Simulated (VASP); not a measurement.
# BPWSeS (an interface model) in VASP: a series of runs, part 2 of 2

VASP 6.6.1. The steps go on from the part before.

## (3) Relaxation of the atoms, PBEsol+D4

The input, INCAR:

```
ALGO = Normal
DIPOL = 0.5 0.5 0.514
EDIFF = 1E-6
EDIFFG = -0.006
ENCUT = 520
GGA = PS
IBRION = 2
IDIPOL = 3
ISIF = 2
ISMEAR = 0
IVDW = 13
LASPH = True
LCHARG = False
LDIPOL = True
LREAL = False
LWAVE = False
NELM = 100
NSW = 90
PREC = Accurate
SIGMA = 0.04
```

The input, KPOINTS:

```
k-points
0
Gamma
  12 12 1
```

The input, POSCAR:

```
BPWSeS
1.0
    3.1925110333      0.0000000000      0.0000000000
   -1.5962555167      2.7647956486      0.0000000000
    0.0000000000      0.0000000000     21.4000000000
S W Se B P
1 1 1 1 1
Selective dynamics
Direct
    0.6666670000      0.3333330000      0.3504672897  F F T
    0.3333330000      0.6666670000      0.4219626168  T T T
    0.6666670000      0.3333330000      0.5000000000  T T T
    0.0000000000      0.0000000000      0.6495327103  F F T
    0.3333330000      0.6666670000      0.6495327103  T T T
```

Potentials or basis: VASP PAW PBE potentials, release 64 (S, W_sv, Se, B, P).

Run with:

```sh
cat potpaw_PBE.64/S/POTCAR potpaw_PBE.64/W_sv/POTCAR potpaw_PBE.64/Se/POTCAR potpaw_PBE.64/B/POTCAR potpaw_PBE.64/P/POTCAR > POTCAR
mpirun -np 1 vasp_std > vasp.out
```

OUTCAR:

```text
EDIFF = 1E-6
   EDIFFG = -0.006
   ENCUT = 520
   GGA = PS
   IBRION = 2
   ISIF = 2
   ISMEAR = 0
   IVDW = 13
   LASPH = True
   LREAL = False
   NELM = 100
   NSW = 90
   PREC = Accurate

 ion  position               nearest neighbor table
   1  0.667  0.333  0.350-   2 2.40   2 2.40   2 2.40
   2  0.333  0.667  0.422-   1 2.40   1 2.40   1 2.40   3 2.49   3 2.49   3 2.49
   3  0.667  0.333  0.500-   2 2.49   2 2.49   2 2.49
   4  0.000  0.000  0.650-   5 1.84   5 1.84   5 1.84
   5  0.333  0.667  0.650-   4 1.84   4 1.84   4 1.84

  LATTYP: Found a hexagonal cell.
 ALAT       =     3.1925110333
 C/A-ratio  =     6.7031874837

  Lattice vectors:

 A1 = (   3.1925110333,   0.0000000000,   0.0000000000)
 A2 = (  -1.5962555167,   2.7647956486,   0.0000000000)
 A3 = (   0.0000000000,   0.0000000000,  21.4000000000)

Analysis of symmetry for initial positions (statically):
=====================================================================
 Subroutine PRICEL returns:
 Original cell was already a primitive cell.

 Routine SETGRP: Setting up the symmetry group for a
 hexagonal supercell.

 Subroutine GETGRP returns: Found  6 space group operations
 (whereof  6 operations were pure point group operations)
 out of a pool of 24 trial point group operations.

The static configuration has the point symmetry C_3v.

[... 182 lines left out ...]

  DFT-D4 for vdW energy calculation

  Edisp (eV):   -0.91445
[... 292 lines left out ...]
--------------------------------------- Ionic step        8  -------------------------------------------

 number of electron      34.0000002 magnetization

 dipolmoment           0.000000      0.000000     -0.034100 electrons x Angstroem

 Free energy of the ion-electron system (eV)
  ---------------------------------------------------
  ext. energy  EPLUGINS =         0.00000000
  ---------------------------------------------------
  free energy    TOTEN  =       -36.96146507 eV

  energy without entropy =      -36.96146507  energy(sigma->0) =      -36.96146507

 E-fermi :  -0.1202     XC(G=0):  -5.2750

 val. band max:       -0.4473063759   @ k =   0.3333   0.3333   0.0000
 cond. band min:       0.3628173352   @ k =   0.3333   0.3333   0.0000
 fundamental gap:      0.8101237111
 Fermi energy:        -0.1201848923

 k-point     1 :       0.0000    0.0000    0.0000
  band No.  band energies     occupation
      1     -74.2104      2.00000
      2     -38.4912      2.00000
      3     -38.3074      2.00000
      4     -38.3074      2.00000
      5     -15.3411      2.00000
      6     -14.2675      2.00000
[... 445 lines left out ...]
     20       2.8238      0.00000
     21       3.4463      0.00000

------------------------ aborting loop because EDIFF is reached ----------------------------------------

 vacuum level on the upper side and lower side of the slab       (xc-potential included)        -0.485         0.190

  DFT-D4 for vdW energy calculation

  Edisp (eV):   -0.91303

  FORCE on cell =-STRESS in cart. coord.  units (eV):
  Direction    XX          YY          ZZ          XY          YZ          ZX
  --------------------------------------------------------------------------------------
  -------------------------------------------------------------------------------------
  Total      -0.12550    -0.12550    -0.01024     0.00000     0.00000     0.00000
  in kB      -1.06450    -1.06450    -0.08686     0.00000     0.00000     0.00000
  external pressure =       -0.74 kB  Pullay stress =        0.00 kB
[... 20 lines left out ...]
  FREE ENERGIE OF THE ION-ELECTRON SYSTEM (eV)
  ---------------------------------------------------
  free  energy   TOTEN  =       -37.8744906828 eV

  energy  without entropy=      -37.8744906828  energy(sigma->0) =      -37.87449068

 reached required accuracy - stopping structural energy minimisation

 vacuum level on the upper side and lower side of the slab         4.614         5.306
```

CONTCAR:

```text
BPWSeS
   1.00000000000000
     3.1925110333000002    0.0000000000000000    0.0000000000000000
    -1.5962555167000001    2.7647956485999998    0.0000000000000000
     0.0000000000000000    0.0000000000000000   21.3999999999999986
  S               W               Se              B               P
     1     1     1     1     1
Selective dynamics
Direct
     0.6666669999999968    0.3333330000000032    0.3495317777733197   F   F   T
     0.3333330000000032    0.6666669999999968    0.4213530488608641   T   T   T
     0.6666669999999968    0.3333330000000032    0.5015353047778662   T   T   T
     0.0000000000000000    0.0000000000000000    0.6496682854582848   F   F   T
     0.3333330000000032    0.6666669999999968    0.6494069102296677   T   T   T

  0.00000000E+00  0.00000000E+00  0.00000000E+00
  0.00000000E+00  0.00000000E+00  0.00000000E+00
  0.00000000E+00  0.00000000E+00  0.00000000E+00
  0.00000000E+00  0.00000000E+00  0.00000000E+00
  0.00000000E+00  0.00000000E+00  0.00000000E+00
```

Wall time 3.1 min (1 thread of AMD EPYC 9R45 (Zen 5), shared host); peak memory 0.34 GiB.

Results:

* Free energy: -37.8745 eV
* Energy gained by relaxing: 3.9 meV/atom
* Ionic steps: 8
* Band gap on the k mesh: 0.81 eV, direct
* Dispersion energy per atom: -0.183 eV

Step by step:
| step | energy change (eV) | largest force (eV/Å) | pressure (GPa) |
| --- | --- | --- | --- |
| 1 | 0.0000 | 0.8296 | 0.76 |
| 2 | -0.0095 | 0.7920 | -0.02 |
| 3 | -0.0159 | 0.3551 | 0.27 |
| 4 | -0.0193 | 0.0919 | -0.16 |
| 5 | -0.0195 | 0.0115 | -0.08 |
| 6 | -0.0195 | 0.0115 | -0.07 |
| 7 | -0.0195 | 0.0092 | -0.07 |
| 8 | -0.0196 | 0.0058 | -0.07 |

Final structure:
```
CELL_PARAMETERS angstrom
3.19251 0.00000 0.00000
-1.59626 2.76480 0.00000
0.00000 0.00000 21.40000
ATOMIC_POSITIONS crystal
S 0.66667 0.33333 0.34953
W 0.33333 0.66667 0.42135
Se 0.66667 0.33333 0.50154
B 0.00000 0.00000 0.64967
P 0.33333 0.66667 0.64941
```

Levels at points of the mesh, in eV from the valence-band top:
```tsv
k point	band 14	band 15	band 16	band 17	band 18	band 19	band 20	band 21
(0.00, 0.00, 0.00)	-1.62	-1.07	-1.07	-0.03	3.18	3.18	3.42	3.42
(0.50, 0.00, 0.00)	-2.22	-1.18	-0.87	-0.79	1.50	2.82	2.97	3.26
```

Caveat: the PAW data sets were made with another functional, which shifts forces and pressure a little; spin-orbit coupling is left out, which moves the levels of the heavy elements. PBEsol gaps usually lie below the measured ones, often by a third to a half.
